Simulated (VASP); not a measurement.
Computed with LDA (Ceperley-Alder, Perdew-Zunger), VASP's LDA PAW potentials (set 64) (plane waves; VASP).

VASP ran on this input.

KPOINTS:
```
Automatic mesh
0
Gamma
3 3 3
0 0 0
```

**INCAR**
```
NELM=100   # most electronic steps
SIGMA=0.05   # width (eV)
PREC=Accurate
ISIF=2
ISMEAR=0   # Gaussian
ENCUT=400
ALGO=Normal
NFREE=2
EDIFF=1E-7   # SCF stop (eV)
SYSTEM=Si
LCHARG=F
LWAVE=F
POTIM=0.015
LASPH=T
LPHON_DISPERSION=T
LREAL=F   # projection in real space or not
IBRION=6
NSW=1   # most ionic steps
```

POSCAR:
```
Si
1
    0.0000000000     8.0500025145     8.0500025145
    8.0500025145     0.0000000000     8.0500025145
    8.0500025145     8.0500025145     0.0000000000
Si
54
Direct
  0.0000000000   0.0000000000   0.0000000000
  0.0000000000   0.0000000000   0.3333333333
  0.0000000000   0.0000000000   0.6666666667
  0.0000000000   0.3333333333   0.0000000000
  0.0000000000   0.3333333333   0.3333333333
  0.0000000000   0.3333333333   0.6666666667
  0.0000000000   0.6666666667   0.0000000000
  0.0000000000   0.6666666667   0.3333333333
  0.0000000000   0.6666666667   0.6666666667
  0.3333333333   0.0000000000   0.0000000000
  0.3333333333   0.0000000000   0.3333333333
  0.3333333333   0.0000000000   0.6666666667
  0.3333333333   0.3333333333   0.0000000000
  0.3333333333   0.3333333333   0.3333333333
  0.3333333333   0.3333333333   0.6666666667
  0.3333333333   0.6666666667   0.0000000000
  0.3333333333   0.6666666667   0.3333333333
  0.3333333333   0.6666666667   0.6666666667
  0.6666666667   0.0000000000   0.0000000000
  0.6666666667   0.0000000000   0.3333333333
  0.6666666667   0.0000000000   0.6666666667
  0.6666666667   0.3333333333   0.0000000000
  0.6666666667   0.3333333333   0.3333333333
  0.6666666667   0.3333333333   0.6666666667
  0.6666666667   0.6666666667   0.0000000000
  0.6666666667   0.6666666667   0.3333333333
  0.6666666667   0.6666666667   0.6666666667
  0.0833333333   0.0833333333   0.0833333333
  0.0833333333   0.0833333333   0.4166666667
  0.0833333333   0.0833333333   0.7500000000
  0.0833333333   0.4166666667   0.0833333333
  0.0833333333   0.4166666667   0.4166666667
  0.0833333333   0.4166666667   0.7500000000
  0.0833333333   0.7500000000   0.0833333333
  0.0833333333   0.7500000000   0.4166666667
  0.0833333333   0.7500000000   0.7500000000
  0.4166666667   0.0833333333   0.0833333333
  0.4166666667   0.0833333333   0.4166666667
  0.4166666667   0.0833333333   0.7500000000
  0.4166666667   0.4166666667   0.0833333333
  0.4166666667   0.4166666667   0.4166666667
  0.4166666667   0.4166666667   0.7500000000
  0.4166666667   0.7500000000   0.0833333333
  0.4166666667   0.7500000000   0.4166666667
  0.4166666667   0.7500000000   0.7500000000
  0.7500000000   0.0833333333   0.0833333333
  0.7500000000   0.0833333333   0.4166666667
  0.7500000000   0.0833333333   0.7500000000
  0.7500000000   0.4166666667   0.0833333333
  0.7500000000   0.4166666667   0.4166666667
  0.7500000000   0.4166666667   0.7500000000
  0.7500000000   0.7500000000   0.0833333333
  0.7500000000   0.7500000000   0.4166666667
  0.7500000000   0.7500000000   0.7500000000
```

### QPOINTS
```
k-points along high-symmetry lines
13
Line-mode
Cartesian
  0.000000   0.000000   0.000000 ! GAMMA
  0.000000   0.186335  -0.000000 ! X

  0.000000   0.186335  -0.000000 ! X
  0.046584   0.186335   0.046584 ! U

  0.139752   0.139752  -0.000000 ! K
  0.000000   0.000000   0.000000 ! GAMMA

  0.000000   0.000000   0.000000 ! GAMMA
  0.093168   0.093168   0.093168 ! L

  0.093168   0.093168   0.093168 ! L
  0.093168   0.186335  -0.000000 ! W

  0.093168   0.186335  -0.000000 ! W
  0.000000   0.186335  -0.000000 ! X
```

POTCAR, in this order: Si (LDA.64 set). Program: vasp_std.

What VASP printed:

OUTCAR:
```
 ion  position               nearest neighbor table
   1  0.000  0.000  0.000-  28 2.32  30 2.32  34 2.32  46 2.32
   2  0.000  0.000  0.333-  28 2.32  29 2.32  35 2.32  47 2.32
   3  0.000  0.000  0.667-  30 2.32  29 2.32  36 2.32  48 2.32
   4  0.000  0.333  0.000-  28 2.32  31 2.32  33 2.32  49 2.32
   5  0.000  0.333  0.333-  29 2.32  31 2.32  50 2.32  32 2.32
   6  0.000  0.333  0.667-  30 2.32  32 2.32  33 2.32  51 2.32
   7  0.000  0.667  0.000-  34 2.32  31 2.32  36 2.32  52 2.32
   8  0.000  0.667  0.333-  32 2.32  34 2.32  35 2.32  53 2.32
   9  0.000  0.667  0.667-  36 2.32  35 2.32  33 2.32  54 2.32
  10  0.333  0.000  0.000-  28 2.32  37 2.32  39 2.32  43 2.32
  11  0.333  0.000  0.333-  29 2.32  37 2.32  44 2.32  38 2.32
  12  0.333  0.000  0.667-  30 2.32  38 2.32  39 2.32  45 2.32
  13  0.333  0.333  0.000-  31 2.32  37 2.32  42 2.32  40 2.32
  14  0.333  0.333  0.333-  32 2.32  38 2.32  40 2.32  41 2.32
  15  0.333  0.333  0.667-  33 2.32  39 2.32  41 2.32  42 2.32
  16  0.333  0.667  0.000-  34 2.32  40 2.32  43 2.32  45 2.32
  17  0.333  0.667  0.333-  35 2.32  43 2.32  41 2.32  44 2.32
  18  0.333  0.667  0.667-  36 2.32  42 2.32  44 2.32  45 2.32
  19  0.667  0.000  0.000-  46 2.32  37 2.32  48 2.32  52 2.32
  20  0.667  0.000  0.333-  38 2.32  46 2.32  47 2.32  53 2.32
  21  0.667  0.000  0.667-  48 2.32  47 2.32  39 2.32  54 2.32
  22  0.667  0.333  0.000-  40 2.32  46 2.32  49 2.32  51 2.32
  23  0.667  0.333  0.333-  47 2.32  49 2.32  41 2.32  50 2.32
  24  0.667  0.333  0.667-  42 2.32  48 2.32  50 2.32  51 2.32
  25  0.667  0.667  0.000-  52 2.32  49 2.32  43 2.32  54 2.32
  26  0.667  0.667  0.333-  44 2.32  50 2.32  52 2.32  53 2.32
  27  0.667  0.667  0.667-  54 2.32  51 2.32  53 2.32  45 2.32
  28  0.083  0.083  0.083-   1 2.32   2 2.32   4 2.32  10 2.32
  29  0.083  0.083  0.417-   2 2.32   3 2.32   5 2.32  11 2.32
  30  0.083  0.083  0.750-   3 2.32   1 2.32   6 2.32  12 2.32
  31  0.083  0.417  0.083-   4 2.32   5 2.32   7 2.32  13 2.32
  32  0.083  0.417  0.417-   6 2.32   8 2.32  14 2.32   5 2.32
  33  0.083  0.417  0.750-   4 2.32   6 2.32   9 2.32  15 2.32
  34  0.083  0.750  0.083-   7 2.32   1 2.32   8 2.32  16 2.32
  35  0.083  0.750  0.417-   2 2.32   8 2.32   9 2.32  17 2.32
  36  0.083  0.750  0.750-   9 2.32   7 2.32   3 2.32  18 2.32
  37  0.417  0.083  0.083-  10 2.32  11 2.32  13 2.32  19 2.32
  38  0.417  0.083  0.417-  12 2.32  20 2.32  14 2.32  11 2.32
  39  0.417  0.083  0.750-  10 2.32  12 2.32  15 2.32  21 2.32
  40  0.417  0.417  0.083-  16 2.32  22 2.32  14 2.32  13 2.32
  41  0.417  0.417  0.417-  15 2.32  17 2.32  23 2.32  14 2.32
  42  0.417  0.417  0.750-  18 2.32  24 2.32  13 2.32  15 2.32
  43  0.417  0.750  0.083-  10 2.32  16 2.32  17 2.32  25 2.32
  44  0.417  0.750  0.417-  18 2.32  26 2.32  11 2.32  17 2.32
  45  0.417  0.750  0.750-  12 2.32  16 2.32  18 2.32  27 2.32
  46  0.750  0.083  0.083-  19 2.32   1 2.32  20 2.32  22 2.32
  47  0.750  0.083  0.417-   2 2.32  20 2.32  21 2.32  23 2.32
  48  0.750  0.083  0.750-  21 2.32  19 2.32   3 2.32  24 2.32
  49  0.750  0.417  0.083-   4 2.32  22 2.32  23 2.32  25 2.32
  50  0.750  0.417  0.417-  24 2.32  26 2.32   5 2.32  23 2.32
  51  0.750  0.417  0.750-   6 2.32  22 2.32  24 2.32  27 2.32
  52  0.750  0.750  0.083-  25 2.32  19 2.32   7 2.32  26 2.32
  53  0.750  0.750  0.417-   8 2.32  20 2.32  26 2.32  27 2.32
  54  0.750  0.750  0.750-  27 2.32  21 2.32  25 2.32   9 2.32
  LATTYP: Found a face centered cubic cell.
 ALAT       =    16.1000050290
 Subroutine PRICEL returns following result:
  LATTYP: Found a face centered cubic cell.
 ALAT       =     5.3666683425
 Subroutine GETGRP returns: Found 48 space group operations
The static configuration has the point symmetry T_d .
 The point group associated with its full space group is O_h .
The dynamic configuration has the point symmetry T_d .
 Subroutine INISYM returns: Found 48 space group operations
 Subroutine IBZKPT returns following result:
 Found      4 irreducible k-points:

 Following reciprocal coordinates:
            Coordinates               Weight
  0.000000  0.000000  0.000000      1.000000
  0.333333  0.000000  0.000000      8.000000
  0.333333  0.333333  0.000000      6.000000
 -0.333333  0.333333  0.000000     12.000000
 Subroutine IBZKPT_HF returns following result:
...
```

File OSZICAR:
```
       N       E                     dE             d eps       ncg     rms          rms(c)
DAV:   1     0.477352704142E+03    0.47735E+03   -0.71720E+04  1088   0.107E+03
DAV:   2    -0.274835414632E+03   -0.75219E+03   -0.71723E+03  1312   0.174E+02
DAV:   3    -0.327948129405E+03   -0.53113E+02   -0.52397E+02  1344   0.424E+01
DAV:   4    -0.329308996687E+03   -0.13609E+01   -0.13518E+01  1328   0.835E+00
DAV:   5    -0.329355298528E+03   -0.46302E-01   -0.46228E-01  1344   0.140E+00    0.273E+01
DAV:   6    -0.324010436734E+03    0.53449E+01   -0.31689E+00  1224   0.299E+00    0.165E+01
DAV:   7    -0.321651991848E+03    0.23584E+01   -0.63591E+00  1232   0.421E+00    0.120E+00
DAV:   8    -0.321642362565E+03    0.96293E-02   -0.41980E-01  1216   0.134E+00    0.319E-01
DAV:   9    -0.321640275110E+03    0.20875E-02   -0.11399E-02  1368   0.214E-01    0.303E-01
DAV:  10    -0.321640499903E+03   -0.22479E-03   -0.45246E-04  1280   0.488E-02    0.165E-01
DAV:  11    -0.321640623807E+03   -0.12390E-03   -0.17704E-04  1240   0.303E-02    0.300E-02
DAV:  12    -0.321640624428E+03   -0.62041E-06   -0.43315E-06  1344   0.520E-03    0.189E-02
DAV:  13    -0.321640624682E+03   -0.25376E-06   -0.91270E-07  1264   0.192E-03    0.113E-02
DAV:  14    -0.321640624623E+03    0.58502E-07   -0.11139E-07   776   0.697E-04
   1 F= -.32164062E+03 E0= -.32164062E+03  d E =-.309261E-09
 Found     1 degrees of freedom:
       N       E                     dE             d eps       ncg     rms          rms(c)
DAV:   1    -0.321638835874E+03    0.17888E-02   -0.55736E-02  2304   0.463E-01    0.130E-01
DAV:   2    -0.321639081238E+03   -0.24536E-03   -0.31341E-03  2672   0.125E-01    0.427E-02
DAV:   3    -0.321639046828E+03    0.34409E-04   -0.10975E-04  2608   0.243E-02    0.243E-02
DAV:   4    -0.321639038850E+03    0.79784E-05   -0.46417E-05  2608   0.130E-02    0.759E-03
DAV:   5    -0.321639038887E+03   -0.37238E-07   -0.50406E-06  2616   0.511E-03    0.615E-03
DAV:   6    -0.321639038895E+03   -0.77343E-08   -0.34811E-07  2032   0.132E-03
   2 F= -.32163904E+03 E0= -.32163904E+03  d E =-.320362E-09
       N       E                     dE             d eps       ncg     rms          rms(c)
DAV:   1    -0.321638462605E+03    0.57628E-03   -0.18201E-01  2224   0.829E-01    0.242E-01
DAV:   2    -0.321639187333E+03   -0.72473E-03   -0.10294E-02  2672   0.227E-01    0.827E-02
DAV:   3    -0.321639060931E+03    0.12640E-03   -0.44339E-04  2624   0.472E-02    0.442E-02
DAV:   4    -0.321639039298E+03    0.21633E-04   -0.14976E-04  2600   0.234E-02    0.162E-02
DAV:   5    -0.321639039056E+03    0.24157E-06   -0.11989E-05  2616   0.806E-03    0.107E-02
DAV:   6    -0.321639038992E+03    0.64822E-07   -0.10944E-06  2672   0.221E-03    0.512E-03
DAV:   7    -0.321639038846E+03    0.14578E-06   -0.40838E-07  2256   0.129E-03    0.238E-03
DAV:   8    -0.321639038851E+03   -0.46639E-08   -0.13937E-07  1608   0.731E-04
   3 F= -.32163904E+03 E0= -.32163904E+03  d E =-.320298E-09
```

**OUTCAR**
```
------------------------ aborting loop because EDIFF is reached ----------------------------------------
  FORCE on cell =-STRESS in cart. coord.  units (eV):
  Direction    XX          YY          ZZ          XY          YZ          ZX
  --------------------------------------------------------------------------------------
  Total       13.2094118     13.2139395     13.2139395     -0.0000000     -0.1627961      0.0000000
  in kB       20.2850470     20.2920000     20.2920000     -0.0000000     -0.2499981      0.0000000
  external PRESSURE =      20.2896823 kB  Pullay stress =       0.0000000 kB
  volume of cell :     1043.32
      direct lattice vectors                 reciprocal lattice vectors
     0.000000000  8.050002514  8.050002514    -0.062111782  0.062111782  0.062111782
     8.050002514  0.000000000  8.050002514     0.062111782 -0.062111782  0.062111782
     8.050002514  8.050002514  0.000000000     0.062111782  0.062111782 -0.062111782
 POSITION                                       TOTAL-FORCE (eV/Angst)
 -----------------------------------------------------------------------------------
     -0.01500      0.00000      0.00000         0.211786     -0.000000     -0.000000
      2.68333      2.68333      0.00000        -0.002959     -0.003465     -0.001134
      5.36667      5.36667      0.00000        -0.002986     -0.003486      0.001172
      2.68333      0.00000      2.68333        -0.002959     -0.001134     -0.003465
      5.36667      2.68333      2.68333        -0.000527     -0.000659     -0.000659
      8.05000      5.36667      2.68333         0.007937      0.001174     -0.001174
      5.36667      0.00000      5.36667        -0.002986      0.001172     -0.003486
      8.05000      2.68333      5.36667         0.007937     -0.001174      0.001174
     10.73334      5.36667      5.36667        -0.000541     -0.000654     -0.000654
      0.00000      2.68333      2.68333         0.007917      0.001134      0.001134
      2.68333      5.36667      2.68333        -0.000534     -0.000649      0.000649
      5.36667      8.05000      2.68333        -0.002986     -0.001172      0.003486
      2.68333      2.68333      5.36667        -0.000534      0.000649     -0.000649
      5.36667      5.36667      5.36667        -0.000527      0.000659      0.000659
      8.05000      8.05000      5.36667        -0.000583     -0.000001      0.000016
      5.36667      2.68333      8.05000        -0.002986      0.003486     -0.001172
      8.05000      5.36667      8.05000        -0.000583      0.000016     -0.000001
     10.73334      8.05000      8.05000        -0.000479     -0.000000     -0.000000
      0.00000      5.36667      5.36667         0.007917     -0.001134     -0.001134
      2.68333      8.05000      5.36667        -0.002959      0.001134      0.003465
      5.36667     10.73334      5.36667        -0.000528     -0.000660      0.000660
      2.68333      5.36667      8.05000        -0.002959      0.003465      0.001134
      5.36667      8.05000      8.05000        -0.000448     -0.000000     -0.000000
      8.05000     10.73334      8.05000        -0.000583     -0.000016      0.000001
      5.36667      5.36667     10.73334        -0.000528      0.000660     -0.000660
      8.05000      8.05000     10.73334        -0.000583      0.000001     -0.000016
     10.73334     10.73334     10.73334        -0.000541      0.000654      0.000654
      1.34167      1.34167      1.34167        -0.051841     -0.036644     -0.036644
      4.02500      4.02500      1.34167        -0.000519     -0.000189      0.000008
      6.70834      6.70834      1.34167        -0.052572     -0.038122      0.038122
      4.02500      1.34167      4.02500        -0.000519      0.000008     -0.000189
      6.70834      4.02500      4.02500        -0.005251     -0.000000     -0.000000
      9.39167      6.70834      4.02500         0.000836      0.000983      0.000660
      6.70834      1.34167      6.70834        -0.052572      0.038122     -0.038122
      9.39167      4.02500      6.70834         0.000836      0.000660      0.000983
     12.07500      6.70834      6.70834         0.000058      0.000661      0.000661
      1.34167      4.02500      4.02500        -0.005179     -0.000000     -0.000000
      4.02500      6.70834      4.02500        -0.000519     -0.000008      0.000189
      6.70834      9.39167      4.02500         0.000840      0.000982     -0.000667
      4.02500      4.02500      6.70834        -0.000519      0.000189     -0.000008
      6.70834      6.70834      6.70834         0.000420      0.000071      0.000071
      9.39167      9.39167      6.70834         0.000432      0.000083     -0.000083
      6.70834      4.02500      9.39167         0.000840     -0.000667      0.000982
      9.39167      6.70834      9.39167         0.000432     -0.000083      0.000083
     12.07500      9.39167      9.39167         0.000058     -0.000661     -0.000661
      1.34167      6.70834      6.70834        -0.051841      0.036644      0.036644
      4.02500      9.39167      6.70834         0.000061      0.000670     -0.000670
      6.70834     12.07500      6.70834         0.000840      0.000667     -0.000982
      4.02500      6.70834      9.39167         0.000061     -0.000670      0.000670
      6.70834      9.39167      9.39167         0.000420     -0.000071     -0.000071
      9.39167     12.07500      9.39167         0.000836     -0.000660     -0.000983
      6.70834      6.70834     12.07500         0.000840     -0.000982      0.000667
      9.39167      9.39167     12.07500         0.000836     -0.000983     -0.000660
     12.07500     12.07500     12.07500         0.000490     -0.000000     -0.000000
 -----------------------------------------------------------------------------------
    total drift:                                0.000014      0.000000      0.000000
  FREE ENERGIE OF THE ION-ELECTRON SYSTEM (eV)
  ---------------------------------------------------
  free  energy   TOTEN  =      -321.6390388505 eV

  energy  without entropy=     -321.6390388502  energy(sigma->0) =     -321.63903885
```
(Selected blocks of OUTCAR.)

The cell is a supercell, built from Si (diamond).
